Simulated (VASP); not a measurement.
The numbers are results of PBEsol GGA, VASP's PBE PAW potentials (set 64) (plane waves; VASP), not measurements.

The input files of a VASP run:

**KPOINTS**
```
Regular mesh
0
Gamma
 6 11 10
```

### POSCAR
```
MoP
1
    6.6196120000     0.0000000000     0.0000000000
   -1.6549030000     2.8663760000     0.0000000000
    0.0000000000     0.0000000000     3.2561090000
Mo P
2 2
Direct
  0.0000000000   0.0000000000   0.0000000000
  0.5000000000   0.0000000000   0.0000000000
  0.1666660000   0.6666670000   0.5000000000
  0.6666660000   0.6666670000   0.5000000000
```

INCAR:
```
# general
SYSTEM  = MoP
PREC    = Accurate
ENCUT   = 300
LREAL   = F
LASPH   = T

# electronic loop
EDIFF   = 1E-6
NELM    = 100
ALGO    = Normal
LMAXMIX = 4

# smearing
ISMEAR  = 1
SIGMA   = 0.1

# functional
GGA     = PS

# ions
ISIF    = 2

# output
LWAVE   = F
LCHARG  = F
```

POTCAR, in this order: Mo_sv P (PBE.64 set). Program: vasp_std.

Output of the run:

### OUTCAR
```
 ion  position               nearest neighbor table
   1  0.000  0.000  0.000-   3 2.51   3 2.51   3 2.51   3 2.51   4 2.51   4 2.51   2 3.31   2 3.31
                             2 3.31   2 3.31
   2  0.500  0.000  0.000-   4 2.51   4 2.51   4 2.51   4 2.51   3 2.51   3 2.51   1 3.31   1 3.31
                             1 3.31   1 3.31
   3  0.167  0.667  0.500-   1 2.51   1 2.51   1 2.51   1 2.51   2 2.51   2 2.51
   4  0.667  0.667  0.500-   2 2.51   2 2.51   2 2.51   2 2.51   1 2.51   1 2.51
  LATTYP: Found a simple orthorhombic cell.
 ALAT       =     3.2561090000
 B/A-ratio  =     1.0164911349
 C/A-ratio  =     1.7606143149
 Subroutine PRICEL returns following result:
  LATTYP: Found a hexagonal cell.
 ALAT       =     3.3098060000
 C/A-ratio  =     0.9837763905
 Subroutine GETGRP returns: Found  4 space group operations
The static configuration has the point symmetry C_2v.
The dynamic configuration has the point symmetry C_2v.
 Subroutine INISYM returns: Found  4 space group operations
 Subroutine IBZKPT returns following result:
 Found    204 irreducible k-points:

 Following reciprocal coordinates:
            Coordinates               Weight
  0.000000  0.000000  0.000000      1.000000
...
```

File OSZICAR:
```
       N       E                     dE             d eps       ncg     rms          rms(c)
DAV:   1     0.210680025440E+03    0.21068E+03   -0.16413E+04 10664   0.107E+03
DAV:   2    -0.312648595836E+02   -0.24194E+03   -0.23829E+03 11177   0.343E+02
DAV:   3    -0.399799744406E+02   -0.87151E+01   -0.85972E+01 12541   0.553E+01
DAV:   4    -0.400920123554E+02   -0.11204E+00   -0.11198E+00 10893   0.608E+00
DAV:   5    -0.400945713209E+02   -0.25590E-02   -0.25578E-02 12529   0.726E-01    0.265E+01
DAV:   6    -0.379601613210E+02    0.21344E+01   -0.16740E+01 11004   0.233E+01    0.567E+00
DAV:   7    -0.378318513059E+02    0.12831E+00   -0.10713E+00 11242   0.598E+00    0.459E+00
DAV:   8    -0.378002924567E+02    0.31559E-01   -0.11484E-01 11464   0.204E+00    0.478E-01
DAV:   9    -0.377998776292E+02    0.41483E-03   -0.36758E-03 11893   0.319E-01    0.263E-01
DAV:  10    -0.377997775827E+02    0.10005E-03   -0.64297E-04 11332   0.223E-01    0.652E-02
DAV:  11    -0.377997707357E+02    0.68470E-05   -0.59397E-05 11949   0.449E-02    0.124E-02
DAV:  12    -0.377997692925E+02    0.14432E-05   -0.52053E-06  9744   0.153E-02    0.303E-03
DAV:  13    -0.377997691620E+02    0.13045E-06   -0.30689E-07  7702   0.331E-03
   1 F= -.37799769E+02 E0= -.37799796E+02  d E =0.809920E-04
```

File OUTCAR:
```
------------------------ aborting loop because EDIFF is reached ----------------------------------------
  FORCE on cell =-STRESS in cart. coord.  units (eV):
  Direction    XX          YY          ZZ          XY          YZ          ZX
  --------------------------------------------------------------------------------------
  Total       -6.3997802     -6.4129631     -7.5688065      0.0114170      0.0000000     -0.0000000
  in kB     -165.9629002   -166.3047670   -196.2787829      0.2960731      0.0000000     -0.0000000
  external PRESSURE =    -176.1821500 kB  Pullay stress =       0.0000000 kB
  volume of cell :       61.78
      direct lattice vectors                 reciprocal lattice vectors
     6.619612000  0.000000000  0.000000000     0.151066256  0.087218146  0.000000000
    -1.654903000  2.866376000  0.000000000     0.000000000  0.348872583  0.000000000
     0.000000000  0.000000000  3.256109000     0.000000000  0.000000000  0.307115026
  FREE ENERGIE OF THE ION-ELECTRON SYSTEM (eV)
  ---------------------------------------------------
  free  energy   TOTEN  =       -37.7997691620 eV

  energy  without entropy=      -37.7998501540  energy(sigma->0) =      -37.79979616
```
(Selected blocks of OUTCAR.)

At this cut-off the stress carries a Pulay error, which pulls relaxed volumes low.

The structure comes from a computed database's MoP entry; how it stands against other phases isn't given here. The cell was not relaxed at this level. The run is one of a series of settings (KPOINTS 6×11×10 Γ-centred mesh against the base run), some of them coarse on purpose.
